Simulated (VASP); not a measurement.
**Adsorption sites of CO on Zn(0001)**

Aim: adsorption energies of CO on the high-symmetry sites of Zn(0001), at a coverage of 1/4.

Program: VASP 6.6.1. Level of theory: RPBE; plane waves and PAW (Zn), in the first sound run; inputs show where later runs differ. Results are calculated unless marked as measured.

### 1. The structure

Symmetry: P6_3/mmc, No. 194, hexagonal system. Conventional cell: a = 2.660 Å, b = 2.660 Å, c = 4.937 Å, α = 90.00°, β = 90.00°, γ = 120.00°. Nearest to Zn lie 12 Zn at 2.66 to 2.91 Å.

As a file:

```
Zn
1.0
     2.66000    0.00000    0.00000
    -1.33000    2.30363    0.00000
     0.00000    0.00000    4.93696
Zn
2
Direct
  0.00000 0.00000 0.00000
  0.33333 0.66667 0.50000
```

### 2. The bulk reference, job relaxation, k-mesh 17×17×8

The bulk crystal is relaxed first, so that the slabs are cut at this functional's lattice.

The input, INCAR:

```
SYSTEM = Zn
PREC = Accurate
ENCUT = 570
EDIFF = 1E-06
NELM = 120
ISMEAR = 1
SIGMA = 0.15
LREAL = .FALSE.
ALGO = Normal
GGA = RP
NBANDS = 18
LORBIT = 11
LWAVE = .FALSE.
LCHARG = .FALSE.
KPAR = 4
IBRION = 2
NSW = 30
ISIF = 3
EDIFFG = -0.01
POTIM = 0.4
```

The input, POSCAR:

```
Zn
1.0
    2.6600000000      0.0000000000      0.0000000000
   -1.3300000000      2.3036275741      0.0000000000
    0.0000000000      0.0000000000      4.9369600000
Zn
2
Direct
    0.0000000000      0.0000000000      0.0000000000
    0.3333333333      0.6666666667      0.5000000000
```

The input, KPOINTS:

```
Automatic mesh
0
Gamma
17 17 8
0 0 0
```

Potentials, in the order of the species: Zn (PBE family, release 64).

Run with:

```sh
> mpirun -np 4 vasp_std
```

The log of the run:

```text
[banner, memory and clock lines left out]
running    4 mpi-ranks, on    1 nodes
 distrk:  each k-point on    1 cores,    4 groups
 distr:  one band on    1 cores,    1 groups

 POSCAR found type information on POSCAR Zn
 POSCAR found :  1 types and       2 ions
|                                                                             |
|               ----> ADVICE to this user running VASP <----                  |
|                                                                             |
|     You enforced a specific xc type in the INCAR file but a different       |
|     [... a line on the potential file left out ...]
|     I HOPE YOU KNOW WHAT YOU ARE DOING!                                     |
|                                                                             |

 LDA part: xc-table for (Slater+PW92), standard interpolation
 POSCAR, INCAR and KPOINTS ok, starting setup
 FFT: planning ... GRIDC
 FFT: planning ... GRID_SOFT
 FFT: planning ... GRID
 WAVECAR not read
 entering main loop
       N       E                     dE             d eps       ncg     rms          rms(c)
DAV:   1     0.114989776350E+03    0.11499E+03   -0.13462E+04  6052   0.227E+03
DAV:   2     0.290246268318E+01   -0.11209E+03   -0.10915E+03  5956   0.313E+02
DAV:   3    -0.159086656831E+01   -0.44933E+01   -0.44772E+01  6634   0.708E+01
DAV:   4    -0.161661666137E+01   -0.25750E-01   -0.25742E-01  6596   0.545E+00
DAV:   5    -0.161665143772E+01   -0.34776E-04   -0.34776E-04  6398   0.179E-01    0.402E+00
DAV:   6    -0.146444522995E+01    0.15221E+00   -0.67700E-01  6426   0.175E+01    0.307E+00
DAV:   7    -0.146064449600E+01    0.38007E-02   -0.21287E-02  7076   0.243E+00    0.155E+00
DAV:   8    -0.145871886596E+01    0.19256E-02   -0.21011E-03  7128   0.749E-01    0.481E-02
DAV:   9    -0.145876781132E+01   -0.48945E-04   -0.28065E-04  7826   0.221E-01    0.307E-02
DAV:  10    -0.145877039493E+01   -0.25836E-05   -0.22997E-05  6294   0.654E-02    0.420E-03
DAV:  11    -0.145876997909E+01    0.41583E-06   -0.17026E-07  3838   0.439E-03
   1 F= -.14587700E+01 E0= -.14584578E+01  d E =-.145877E+01
 curvature:   0.00 expect dE= 0.000E+00 dE for cont linesearch  0.000E+00
 trial: gam= 0.00000 g(F)=  0.647E-48 g(S)=  0.280E-01 ort = 0.000E+00 (trialstep = 0.100E+01)
 search vector abs. value=  0.280E-01
 bond charge predicted
       N       E                     dE             d eps       ncg     rms          rms(c)
DAV:   1    -0.201637422856E+01   -0.55760E+00   -0.57755E+00  6330   0.465E+01    0.526E+00
DAV:   2    -0.153753470357E+01    0.47884E+00   -0.14581E+00  6302   0.241E+01    0.181E+00
DAV:   3    -0.149338769116E+01    0.44147E-01   -0.13229E-02  6256   0.130E+00    0.973E-01
DAV:   4    -0.147429361491E+01    0.19094E-01   -0.51077E-03  7996   0.965E-01    0.411E-02
DAV:   5    -0.147436497336E+01   -0.71358E-04   -0.49943E-04  6174   0.201E-01    0.178E-02
DAV:   6    -0.147438218107E+01   -0.17208E-04   -0.93683E-06  6914   0.318E-02    0.430E-03
DAV:   7    -0.147438597029E+01   -0.37892E-05   -0.24111E-06  5610   0.166E-02    0.874E-04
DAV:   8    -0.147438572526E+01    0.24503E-06   -0.85327E-08  3072   0.279E-03
   2 F= -.14743857E+01 E0= -.14741120E+01  d E =-.156157E-01
[... from here on, the cycles between the ionic steps are left out ...]
   3 F= -.14748439E+01 E0= -.14745571E+01  d E =-.160739E-01
   4 F= -.14748490E+01 E0= -.14745642E+01  d E =-.160790E-01
   5 F= -.14747319E+01 E0= -.14744541E+01  d E =-.159619E-01
   6 F= -.14748414E+01 E0= -.14745585E+01  d E =-.160715E-01
   7 F= -.14751217E+01 E0= -.14748709E+01  d E =-.280209E-03
   8 F= -.14757837E+01 E0= -.14756787E+01  d E =-.942279E-03
   9 F= -.14762570E+01 E0= -.14764005E+01  d E =-.141559E-02
  10 F= -.14762686E+01 E0= -.14764333E+01  d E =-.142712E-02
  11 F= -.14760542E+01 E0= -.14761892E+01  d E =0.214376E-03
 trial-energy change:    0.000214  1 .order    0.000002   -0.000465    0.000469
 step:   1.0006(harm=  1.0006)  dis= 0.00000  next Energy=    -1.476384 (dE=-0.116E-03)
 bond charge predicted
       N       E                     dE             d eps       ncg     rms          rms(c)
DAV:   1    -0.148271393222E+01   -0.66597E-02   -0.69625E-02  6394   0.468E+00    0.578E-01
DAV:   2    -0.147703750597E+01    0.56764E-02   -0.20999E-02  6322   0.299E+00    0.194E-01
DAV:   3    -0.147648692610E+01    0.55058E-03   -0.42127E-04  6648   0.312E-01    0.106E-01
DAV:   4    -0.147624461984E+01    0.24231E-03   -0.75783E-05  8648   0.149E-01    0.616E-03
DAV:   5    -0.147624529206E+01   -0.67222E-06   -0.12949E-05  6128   0.357E-02    0.342E-03
DAV:   6    -0.147624446747E+01    0.82459E-06   -0.17554E-07  3074   0.527E-03
  12 F= -.14762445E+01 E0= -.14763948E+01  d E =0.240937E-04
 curvature:  -0.81 expect dE=-0.831E-05 dE for cont linesearch -0.578E-05
 trial: gam= 0.00000 g(F)=  0.660E-50 g(S)=  0.103E-04 ort =-0.517E-04 (trialstep = 0.181E+01)
 search vector abs. value=  0.103E-04
 reached required accuracy - stopping structural energy minimisation
```

The job ended after 3.6 min (4 MPI ranks of AMD EPYC 7R43, shared host; peak memory 0.79 GiB).

Lines that name or quote the potential files are left out of all logs, and their timing lines are given in words.

Parts of OUTCAR (step 2):

```text
ion  position               nearest neighbor table
   1  0.000  0.000  0.000-   2 2.91   2 2.91   2 2.91   2 2.91   2 2.91   2 2.91
   2  0.333  0.667  0.500-   1 2.91   1 2.91   1 2.91   1 2.91   1 2.91   1 2.91

  LATTYP: Found a hexagonal cell.
 ALAT       =     2.6600000000
 C/A-ratio  =     1.8560000000

 Subroutine GETGRP returns: Found 24 space group operations
 (whereof 12 operations were pure point group operations)

The static configuration has the point symmetry D_3h.
 The point group associated with its full space group is D_6h.

 Found    165 irreducible k-points:

   k-points           NKPTS =    165   k-points in BZ     NKDIM =    165   number of bands    NBANDS=     18

   dimension x,y,z NGX =    24 NGY =   24 NGZ =   40
   dimension x,y,z NGXF=    48 NGYF=   48 NGZF=   80

   ENCUT  =  570.0 eV  41.89 Ry    6.47 a.u.   5.18  5.18  9.61*2*pi/ulx,y,z

   NELECT =      24.0000    total number of electrons

 k-points in reciprocal lattice and weights: Automatic mesh
   0.00000000  0.00000000  0.00000000       0.000
   0.05882353 -0.00000000  0.00000000       0.003
   0.11764706 -0.00000000  0.00000000       0.003
   0.17647059 -0.00000000  0.00000000       0.003
   0.23529412 -0.00000000  0.00000000       0.003
   0.29411765 -0.00000000  0.00000000       0.003
   0.35294118 -0.00000000  0.00000000       0.003
   0.41176471 -0.00000000  0.00000000       0.003
   0.47058824 -0.00000000  0.00000000       0.003
[...]
0.29411765  0.29411765  0.50000000       0.003
   0.35294118  0.29411765  0.50000000       0.003

 average (electrostatic) potential at core
       1 -37.2237       2 -37.2237

 E-fermi :   2.8918

 k-point     1 :       0.0000    0.0000    0.0000
  band No.  band energies     occupation
    ...
      9      -4.3044      2.00000
     10      -4.1383      2.00000
     11      -4.1383      2.00000
     12      -0.5981      2.00000
     13      -0.4169      2.00000
     14      15.3095      0.00000
     15      18.9290      0.00000
     16      20.1688      0.00000
     17      20.1688      0.00000
     18      21.7235      0.00000

 k-point     2 :       0.0588   -0.0000    0.0000
  band No.  band energies     occupation
    ...
      9      -4.3127      2.00000
     10      -4.1894      2.00000
     11      -4.1377      2.00000
     12      -0.4446      2.00000
     13      -0.3626      2.00000
     14      15.4184      0.00000
     15      18.2640      0.00000
     16      18.9935      0.00000
     17      19.2075      0.00000
     18      20.7713      0.00000

 k-point     3 :       0.1176   -0.0000    0.0000
  band No.  band energies     occupation
    ...
      9      -4.3357      2.00000
     10      -4.2977      2.00000
     11      -4.1371      2.00000
     12      -0.1913      2.00000
     13      -0.0110      2.00000
     14      15.5546      0.00000
     15      15.7319      0.00000
     16      17.8420      0.00000
     17      18.8565      0.00000
     18      19.9251      0.00000

  Total       -0.0142366     -0.0142366     -0.0112864      0.0000000     -0.0000000      0.0000000
  in kB       -0.7107905     -0.7107905     -0.5634957      0.0000000     -0.0000000      0.0000000
  external PRESSURE =      -0.6616922 kB  Pullay stress =       0.0000000 kB

  energy-cutoff  :      570.00
  volume of cell :       32.09
      direct lattice vectors                 reciprocal lattice vectors
     2.691183328  0.000000000  0.000000000     0.371583753  0.214533980  0.000000000
    -1.345591664  2.330633129 -0.000000000    -0.000000000  0.429067959  0.000000000
    -0.000000000 -0.000000000  5.116319480    -0.000000000  0.000000000  0.195453002

 POSITION                                       TOTAL-FORCE (eV/Angst)
 -----------------------------------------------------------------------------------
      0.00000      0.00000      0.00000        -0.000000     -0.000000      0.000000
     -0.00000      1.55376      2.55816         0.000000      0.000000      0.000000
 -----------------------------------------------------------------------------------
    total drift:                                0.000000     -0.000000     -0.000000

  FREE ENERGIE OF THE ION-ELECTRON SYSTEM (eV)
  ---------------------------------------------------
  free  energy   TOTEN  =        -1.4762444675 eV

  energy  without entropy=       -1.4766955917  energy(sigma->0) =       -1.47639484

 reached required accuracy - stopping structural energy minimisation

 total charge
# of ion       s       p       d       tot
------------------------------------------
    1        0.585   0.411   9.716  10.712
    2        0.585   0.411   9.716  10.712
--------------------------------------------------
tot          1.169   0.823  19.433  21.425

[... 3 further parts left out ...]
```

The PAW data sets were made with PBE, which is usual practice but a small mismatch for other functionals. The run keeps the 24 symmetry operations of its start, so it cannot find a distortion of lower symmetry.

The steps of the relaxation:

```tsv
step	energy less that of the first step (eV)	largest force (eV/Å)	pressure (GPa)	volume (Å³)
1	0.0000	0.0000	3.66	30.25
2	-0.0156	0.0000	0.59	31.48
3	-0.0161	0.0000	0.03	31.77
4	-0.0161	0.0000	0.01	31.74
5	-0.0160	0.0000	0.30	31.61
6	-0.0161	0.0000	0.09	31.71
7	-0.0164	0.0000	0.15	31.74
8	-0.0170	0.0000	0.09	31.82
9	-0.0175	0.0000	0.09	31.98
10	-0.0175	0.0000	0.31	31.96
11	-0.0173	0.0000	-0.32	32.22
12	-0.0175	0.0000	-0.07	32.09
```

```tsv
conventional cell, symmetrised	before	after	change
a (Å)	2.660	2.691	+1.2 %
b (Å)	2.660	2.691	+1.2 %
c (Å)	4.937	5.116	+3.6 %
volume (Å³/atom)	15.13	16.05	+6.1 %
```

The relaxed structure:

```
Zn
1.0
     2.69118    0.00000    0.00000
    -1.34559    2.33063    0.00000
     0.00000    0.00000    5.11632
Zn
2
Direct
  0.00000 0.00000 0.00000
  0.33333 0.66667 0.50000
```

This step gave:

```
electronic cycles       : 80
electrons               : 24
free energy (TOTEN)     : -1.476 eV
energy at zero smearing : -1.476 eV
Fermi energy            : 2.892 eV
metallic                : yes
```

The run ended after 12 ionic steps, 0.017 eV below its first step, once forces and stress met EDIFFG = -0.01.

Energy at zero smearing: -1.47639 eV.

### 3. The bulk reference, job self-consistent run, k-mesh 20×20×9

The input, INCAR:

```
SYSTEM = Zn
PREC = Normal
ENCUT = 440
EDIFF = 1E-06
NELM = 120
ISMEAR = 1
SIGMA = 0.15
LREAL = .FALSE.
ALGO = Fast
GGA = RP
NBANDS = 18
LORBIT = 11
LWAVE = .FALSE.
LCHARG = .FALSE.
KPAR = 4
```

The input, POSCAR:

```
Zn
1.0
    2.6911833283      0.0000000000      0.0000000000
   -1.3455916642      2.3306331286      0.0000000000
    0.0000000000      0.0000000000      5.1163194799
Zn
2
Direct
    0.0000000000      0.0000000000      0.0000000000
    0.3333333333      0.6666666667      0.5000000000
```

The input, KPOINTS:

```
Automatic mesh
0
Gamma
20 20 9
0 0 0
```

Run with:

```sh
> mpirun -np 4 vasp_std
```

The log of the run:

```text
[banner, memory and clock lines left out]
running    4 mpi-ranks, on    1 nodes
[...]
[... a notice as in an earlier step ...]

 LDA part: xc-table for (Slater+PW92), standard interpolation
 POSCAR, INCAR and KPOINTS ok, starting setup
[...]
entering main loop
       N       E                     dE             d eps       ncg     rms          rms(c)
DAV:   1     0.103036927542E+03    0.10304E+03   -0.11540E+04  8112   0.189E+03
DAV:   2     0.235492428765E+01   -0.10068E+03   -0.97918E+02  7972   0.279E+02
DAV:   3    -0.159132897940E+01   -0.39463E+01   -0.39341E+01  9000   0.642E+01
DAV:   4    -0.161211678162E+01   -0.20788E-01   -0.20783E-01  8764   0.487E+00
DAV:   5    -0.161214681517E+01   -0.30034E-04   -0.30033E-04  8586   0.161E-01    0.355E+00
RMM:   6    -0.148211357032E+01    0.13003E+00   -0.58347E-01  8934   0.951E+00    0.283E+00
RMM:   7    -0.148034209649E+01    0.17715E-02   -0.14559E-02  9090   0.179E+00    0.141E+00
RMM:   8    -0.147874100800E+01    0.16011E-02   -0.61152E-03  8640   0.814E-01    0.961E-02
RMM:   9    -0.147882724693E+01   -0.86239E-04   -0.15577E-03  9226   0.586E-01    0.987E-02
WARNING in EDDRMM: call to ZHEGV failed, returncode =   8  4     15
RMM:  10    -0.147878282151E+01    0.44425E-04   -0.31126E-04  9315   0.207E-01    0.664E-03
RMM:  11    -0.147878539181E+01   -0.25703E-05   -0.21429E-05  9332   0.606E-02    0.539E-03
WARNING in EDDRMM: call to ZHEGV failed, returncode =   8  4     16
RMM:  12    -0.147878552576E+01   -0.13395E-06   -0.10939E-06  5631   0.126E-02
   1 F= -.14787855E+01 E0= -.14786259E+01  d E =-.478845E-03
```

It took 15 s on 4 MPI ranks; peak memory 0.6 GiB; 58 s of CPU time.

Parts of OUTCAR (step 3):

```text
  Total       -0.1577697     -0.1577697     -0.0649504      0.0000000      0.0000000      0.0000000
  in kB       -7.8769734     -7.8769734     -3.2427797      0.0000000      0.0000000      0.0000000
  external PRESSURE =      -6.3322422 kB  Pullay stress =       0.0000000 kB

 POSITION                                       TOTAL-FORCE (eV/Angst)
 -----------------------------------------------------------------------------------
      0.00000      0.00000      0.00000        -0.000000      0.000000      0.000000
     -0.00000      1.55376      2.55816         0.000000      0.000000      0.000000
 -----------------------------------------------------------------------------------
    total drift:                               -0.000020      0.000011     -0.000000

  FREE ENERGIE OF THE ION-ELECTRON SYSTEM (eV)
  ---------------------------------------------------
  free  energy   TOTEN  =        -1.4787855258 eV

  energy  without entropy=       -1.4783066805  energy(sigma->0) =       -1.47862591

[... 3 further parts left out ...]
[key lines of the parts left out:]
E-fermi :   2.9276
```

This step gave:

| Property | Result |
| --- | --- |
| electronic cycles | 12 |
| free energy (TOTEN) | -1.479 eV |
| energy at zero smearing | -1.479 eV |
| Fermi energy | 2.928 eV |

Energy at zero smearing: -1.47863 eV.

The run ends at a pressure of -0.63 GPa.

(Part 1 of 6 ends here.)

[Lines on the potential files, build, host, timing and source positions are cut from VASP's logs without a mark.]

[Logs are printed without paths, hosts, clocks, repeated set-up lines and the standing remarks that a program may print on its own settings, such as how far it seeks lower states.]

[Hosts, paths, dates, database ids (printed as entryN), source tags and the programs' standing remarks are cut or masked in the printed files.]

[Runs that stopped without an error message from VASP are left out.]

[In band tables of VASP the shares of atoms and orbitals are scaled to a sum of 1 inside the atoms' spheres.]
